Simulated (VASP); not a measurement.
# Ti3NO3 (a cell with a defect) in VASP: relaxation of cell and atoms with PBEsol

Aim: the relaxation of cell and atoms of Ti3NO3 (a cell with a defect) with PBEsol.

Everything below comes from runs of VASP 6.6.1. Logs are shortened: lines on timing, memory, paths and dates and some standing lists are left out, and cuts for length are marked.

## 1. Starting point

The cell holds a defect, 7 atoms: a = 4.240 Å, b = 4.240 Å, c = 4.240 Å, α = 90.00°, β = 90.00°, γ = 90.00°.

The cell was built by a generator and needn't be a form met in nature.

## 2. Relaxation of cell and atoms, PBEsol

File INCAR:

```
SYSTEM = Ti3NO3
  PREC = Accurate
  ENCUT = 600
  EDIFF = 1E-6
  ISMEAR = 1
  SIGMA = 0.2
  LREAL = .False.
  LASPH = .True.
  NELM = 100
  ALGO = Fast
  ISIF = 3
  LWAVE = .False.
  LCHARG = .False.
  GGA = PS
  IBRION = 2
  NSW = 40
  EDIFFG = -0.01
  KPAR = 4
```

File KPOINTS:

```
regular mesh
0
Gamma
  10 10 10
  0 0 0
```

File POSCAR:

```
Ti3NO3
1.0
    4.2400000000      0.0000000000      0.0000000000
    0.0000000000      4.2400000000      0.0000000000
    0.0000000000      0.0000000000      4.2400000000
Ti N O
3 1 3
Direct
    0.0000000000      0.5000000000      0.5000000000
    0.5000000000      0.0000000000      0.5000000000
    0.5000000000      0.5000000000      0.0000000000
    0.5000000000      0.5000000000      0.5000000000
    0.5000000000      0.0000000000      0.0000000000
    0.0000000000      0.5000000000      0.0000000000
    0.0000000000      0.0000000000      0.5000000000
```

Potentials or basis: VASP PAW PBE potentials, release 64 (Ti_sv, N, O).

Started as:

```bash
$ cat potpaw_PBE.64/Ti_sv/POTCAR potpaw_PBE.64/N/POTCAR potpaw_PBE.64/O/POTCAR > POTCAR
$ mpirun -np 4 vasp_std > vasp.out
```

OUTCAR:

```text
SYSTEM = Ti3NO3
   PREC = Accurate
   ENCUT = 600
   EDIFF = 1E-6
   ISMEAR = 1
   LREAL = .False.
   LASPH = .True.
   NELM = 100
   ISIF = 3
   GGA = PS
   IBRION = 2
   NSW = 40
   EDIFFG = -0.01

 ion  position               nearest neighbor table
   1  0.000  0.500  0.500-   4 2.12   6 2.12   7 2.12   6 2.12   7 2.12   4 2.12
   2  0.500  0.000  0.500-   4 2.12   5 2.12   7 2.12   5 2.12   4 2.12   7 2.12
   3  0.500  0.500  0.000-   4 2.12   5 2.12   6 2.12   4 2.12   5 2.12   6 2.12
   4  0.500  0.500  0.500-   1 2.12   2 2.12   3 2.12   3 2.12   2 2.12   1 2.12
   5  0.500  0.000  0.000-   2 2.12   3 2.12   2 2.12   3 2.12
   6  0.000  0.500  0.000-   1 2.12   3 2.12   1 2.12   3 2.12
   7  0.000  0.000  0.500-   1 2.12   2 2.12   1 2.12   2 2.12

  LATTYP: Found a simple cubic cell.
 ALAT       =     4.2400000000

  Lattice vectors:

 A1 = (   4.2400000000,   0.0000000000,   0.0000000000)
 A2 = (   0.0000000000,   4.2400000000,   0.0000000000)
 A3 = (   0.0000000000,   0.0000000000,   4.2400000000)

Analysis of symmetry for initial positions (statically):
=====================================================================
 Subroutine PRICEL returns:
 Original cell was already a primitive cell.

 Routine SETGRP: Setting up the symmetry group for a
 simple cubic supercell.

 Subroutine GETGRP returns: Found 48 space group operations
 (whereof 48 operations were pure point group operations)
 out of a pool of 48 trial point group operations.

The static configuration has the point symmetry O_h .

Analysis of symmetry for dynamics (positions and initial velocities):
=====================================================================
 Subroutine PRICEL returns:
 Original cell was already a primitive cell.

 Routine SETGRP: Setting up the symmetry group for a
 simple cubic supercell.

 Subroutine GETGRP returns: Found 48 space group operations
 (whereof 48 operations were pure point group operations)
 out of a pool of 48 trial point group operations.

The dynamic configuration has the point symmetry O_h .

 Subroutine INISYM returns: Found 48 space group operations
 (whereof 48 operations are pure point group operations),
 and found     1 'primitive' translations

----------------------------------------------------------------------------------------

                                     Primitive cell

  volume of cell :      76.2250

  direct lattice vectors                    reciprocal lattice vectors
     4.240000000  0.000000000  0.000000000     0.235849057  0.000000000  0.000000000
     0.000000000  4.240000000  0.000000000     0.000000000  0.235849057  0.000000000
     0.000000000  0.000000000  4.240000000     0.000000000  0.000000000  0.235849057

  length of vectors
     4.240000000  4.240000000  4.240000000     0.235849057  0.235849057  0.235849057

  position of ions in fractional coordinates (direct lattice)
     0.000000000  0.500000000  0.500000000
     0.500000000  0.000000000  0.500000000
     0.500000000  0.500000000  0.000000000
     0.500000000  0.500000000  0.500000000
     0.500000000  0.000000000  0.000000000
     0.000000000  0.500000000  0.000000000
     0.000000000  0.000000000  0.500000000

  ion indices of the primitive-cell ions
   primitive index   ion index
                 1           1
                 2           2
                 3           3
                 4           4
                 5           5
                 6           6
                 7           7

----------------------------------------------------------------------------------------

 KPOINTS: regular mesh

Automatic generation of k-mesh.
 Grid dimensions read from file:
 generate k-points for:   10   10   10

 Generating k-lattice:

  Cartesian coordinates                     Fractional coordinates (reciprocal lattice)
     0.023584906  0.000000000  0.000000000     0.100000000  0.000000000  0.000000000
     0.000000000  0.023584906  0.000000000     0.000000000  0.100000000  0.000000000
     0.000000000  0.000000000  0.023584906     0.000000000  0.000000000  0.100000000

  Length of vectors
     0.023584906  0.023584906  0.023584906

  Shift w.r.t. Gamma in fractional coordinates (k-lattice)
     0.000000000  0.000000000  0.000000000

 Subroutine IBZKPT returns following result:
 ===========================================

 Found     56 irreducible k-points:

 Following reciprocal coordinates:
            Coordinates               Weight
  0.000000  0.000000  0.000000      1.000000
  0.100000  0.000000  0.000000      6.000000
  0.200000  0.000000  0.000000      6.000000
  0.300000  0.000000  0.000000      6.000000
  0.400000  0.000000  0.000000      6.000000
  0.500000  0.000000  0.000000      3.000000
[... 16 lines left out ...]
  0.200000  0.100000  0.100000     24.000000
  0.300000  0.100000  0.100000     24.000000
 [... further k-points ...]
   k-points           NKPTS =     56   k-points in BZ     NKDIM =     56   number of bands    NBANDS=     35
   number of dos      NEDOS =    301   number of ions     NIONS =      7
   total plane-waves  NPLWV =  46656
   dimension x,y,z NGX =    36 NGY =   36 NGZ =   36
   dimension x,y,z NGXF=    72 NGYF=   72 NGZF=   72
   ions per type =               3   1   3
   NGX,Y,Z   is equivalent  to a cutoff of  14.12, 14.12, 14.12 a.u.
   NGXF,Y,Z  is equivalent  to a cutoff of  28.23, 28.23, 28.23 a.u.
 SYSTEM =  Ti3NO3
   PREC   = accura    normal or accurate (medium, high low for compatibility)
   ISTART =      0    job   : 0-new  1-cont  2-samecut
   ICHARG =      2    charge: 1-file 2-atom 10-const
   ISPIN  =      1    spin polarized calculation?
   LNONCOLLINEAR =      F non collinear calculations
   LSORBIT =      F    spin-orbit coupling
   LASPH  =      T    aspherical Exc in radial PAW
   ENCUT  =  600.0 eV  44.10 Ry    6.64 a.u.   8.47  8.47  8.47*2*pi/ulx,y,z
   NELM   =    100;   NELMIN=  2; NELMDL= -5     # of ELM steps
   EDIFF  = 0.1E-05   stopping-criterion for ELM
   LREAL  =      F    real-space projection
   EDIFFG = -.1E-01   stopping-criterion for IOM
   NSW    =     40    number of steps for IOM
   IBRION =      2    ionic relax: 0-MD 1-quasi-New 2-CG
   NFREE  =      1    steps in history (QN), initial steepest desc. (CG)
   ISIF   =      3    stress and relaxation
   ISYM   =      2    0-nonsym 1-usesym 2-fastsym
   POTIM  = 0.5000    time-step for ionic-motion
   TEBEG  =    0.0;   TEEND  =   0.0 temperature during run
   PSTRESS=    0.0 pullay stress
   NELECT =      59.0000    total number of electrons
   NUPDOWN=      -1.0000    fix difference up-down
   EMIN   =  10.00;   EMAX   =-10.00  energy-range for DOS
   EFERMI =   0.00;   METHOD = LEGACY
   ISMEAR =     1;   SIGMA  =   0.20  broadening in eV -4-tet -1-fermi 0-gaus
   EFERMI_NEDOS =   21; number of points for ismear=-14 and -15
   IALGO  =     68    algorithm
   IMIX   =      4    mixing-type and parameters
     AMIX     =   0.40;   BMIX     =  1.00
     AMIX_MAG =   1.60;   BMIX_MAG =  1.00
  volume/ion in A,a.u.               =      10.89        73.48
  Fermi-wavevector in a.u.,A,eV,Ry     =   1.503118  2.840481 30.740496  2.259363
  Thomas-Fermi vector in A             =   2.614270
   LORBIT       =      0    0 simple, 1 ext, 2 COOP (PROOUT), +10 PAW based schemes
   GGA     = PS    functional components
   LHFCALC =     F    Hartree Fock is set to
   AEXX    =    0.0000 exact exchange contribution
   IVDW    =     0    specifies the selected vdW correction
   LEPSILON=     F    determine dielectric tensor
   LRPA    =     F    only Hartree local field effects (RPA)
 conjugate gradient relaxation of ions
 non-spin polarized calculation
 RMM-DIIS sequential band-by-band and
 Methfessel and Paxton  Order N= 1 SIGMA  =   0.20
  energy-cutoff  :      600.00
  volume of cell :       76.23
 maximum number of plane-waves:      2562
 NGX is ok and might be reduce to    36
   NGX = 17   NGY = 17   NGZ = 17

--------------------------------------- Ionic step        1  -------------------------------------------

 number of electron      59.0000011 magnetization

 Free energy of the ion-electron system (eV)
  ---------------------------------------------------
  ext. energy  EPLUGINS =         0.00000000
  ---------------------------------------------------
  free energy    TOTEN  =       -67.65638695 eV

  energy without entropy =      -67.65411646  energy(sigma->0) =      -67.65563012

------------------------ aborting loop because EDIFF is reached ----------------------------------------

  FORCE on cell =-STRESS in cart. coord.  units (eV):
  Direction    XX          YY          ZZ          XY          YZ          ZX
  --------------------------------------------------------------------------------------
  -------------------------------------------------------------------------------------
  Total      -10.6647305    -10.6647305    -10.6647305      0.0000000      0.0000000     -0.0000000
  in kB     -224.1624670   -224.1624670   -224.1624670      0.0000000      0.0000000     -0.0000000
  external PRESSURE =    -224.1624670 kB  Pullay stress =       0.0000000 kB
[... 26 lines left out ...]
  energy  without entropy=      -67.6541164594  energy(sigma->0) =      -67.65563012

--------------------------------------- Ionic step        2  -------------------------------------------

 number of electron      59.0000010 magnetization

 E-fermi :  11.3723     XC(G=0): -13.2452

 val. band max:       11.3650139607   @ k =   0.4000   0.1000   0.1000
 cond. band min:      11.3740567935   @ k =   0.4000   0.0000   0.0000
 fundamental gap:      0.0090428328
 Fermi energy:        11.3722992423

 k-point     1 :       0.0000    0.0000    0.0000
  band No.  band energies     occupation
      1     -46.5748      2.00000
      2     -46.3197      2.00000
      3     -46.3197      2.00000
      4     -23.3559      2.00000
      5     -23.3559      2.00000
      6     -23.3559      2.00000
[... 982 lines left out ...]
  energy  without entropy=      -68.2477575641  energy(sigma->0) =      -68.24976220

--------------------------------------- Ionic step        4  -------------------------------------------

 number of electron      58.9999993 magnetization

 Free energy of the ion-electron system (eV)
  ---------------------------------------------------
  ext. energy  EPLUGINS =         0.00000000
  ---------------------------------------------------
  free energy    TOTEN  =       -68.25124039 eV

  energy without entropy =      -68.24826589  energy(sigma->0) =      -68.25024889

 E-fermi :   9.6506     XC(G=0): -12.5552

 val. band max:        9.6483796430   @ k =   0.4000   0.0000   0.0000
 cond. band min:       9.6602833636   @ k =   0.3000   0.3000   0.3000
 fundamental gap:      0.0119037206
 Fermi energy:         9.6505632327

 k-point     1 :       0.0000    0.0000    0.0000
  band No.  band energies     occupation
      1     -48.3987      2.00000
      2     -48.2473      2.00000
      3     -48.2473      2.00000
      4     -25.0058      2.00000
      5     -25.0058      2.00000
      6     -25.0058      2.00000
[... 937 lines left out ...]
  FREE ENERGIE OF THE ION-ELECTRON SYSTEM (eV)
  ---------------------------------------------------
  free  energy   TOTEN  =       -68.2512403855 eV

  energy  without entropy=      -68.2482658890  energy(sigma->0) =      -68.25024889

 reached required accuracy - stopping structural energy minimisation
```

It took 5.6 min on 4 MPI ranks of Intel Xeon Platinum 8259CL at 2.50GHz (Skylake/Cascade Lake), shared host; peak memory 0.32 GiB.

Results:

```yaml
Free_energy: -68.2512 eV
Relaxed_volume: 9.79 Å³/atom
Relaxed_cell: a = 4.092 Å, b = 4.092 Å, c = 4.092 Å, α = 90.00°, β = 90.00°, γ = 90.00°
Space_group_after_relaxing_to_0.05_Å: Pm-3m (No. 221)
Energy_gained_by_relaxing: 85.0 meV/atom
Ionic_steps: 4
Pressure_after_relaxing: -0.1 GPa
Band_gap_on_the_k_mesh: none (metal or under the smearing width)
```

The path:
```csv
step,energy change (eV),largest force (eV/Å),pressure (GPa),volume (Å³)
1,0.0000,0.0000,-22.42,76.23
2,0.3319,0.0000,42.05,60.62
3,-0.5944,0.0000,-0.78,68.69
4,-0.5949,0.0000,-0.11,68.51
```

Final structure:
```
CELL_PARAMETERS angstrom
4.09193 0.00000 0.00000
0.00000 4.09193 0.00000
0.00000 0.00000 4.09193
ATOMIC_POSITIONS crystal
Ti 0.00000 0.50000 0.50000
Ti 0.50000 0.00000 0.50000
Ti 0.50000 0.50000 0.00000
N 0.50000 0.50000 0.50000
O 0.50000 0.00000 0.00000
O 0.00000 0.50000 0.00000
O 0.00000 0.00000 0.50000
```

Levels at points of the mesh, in eV from the Fermi level:
| k point | band 25 | band 26 | band 27 | band 28 | band 29 | band 30 | band 31 | band 32 | band 33 | band 34 |
| --- | --- | --- | --- | --- | --- | --- | --- | --- | --- | --- |
| (0.00, 0.00, 0.00) | -3.90 | -3.25 | -3.25 | -3.25 | -2.80 | -2.80 | -2.80 | 0.32 | 0.32 | 0.48 |
| (0.50, 0.00, 0.00) | -4.39 | -4.39 | -4.11 | -4.11 | -2.46 | -0.21 | 0.41 | 0.41 | 0.94 | 1.30 |
| (0.50, 0.50, 0.00) | -5.74 | -5.63 | -5.57 | -3.25 | 0.72 | 0.73 | 0.73 | 0.96 | 1.27 | 1.51 |
| (0.50, 0.50, 0.50) | -6.31 | -6.31 | -3.68 | -3.68 | 1.48 | 1.48 | 1.48 | 1.78 | 1.92 | 1.92 |

Caveat: the PAW data sets were made with another functional, which shifts forces and pressure a little; an odd number of electrons without spin polarisation forces a metal; a magnetic or distorted state may lie lower; semilocal functionals often make such compounds metallic where correlation or magnetic order opens a gap, which also shifts bond lengths.
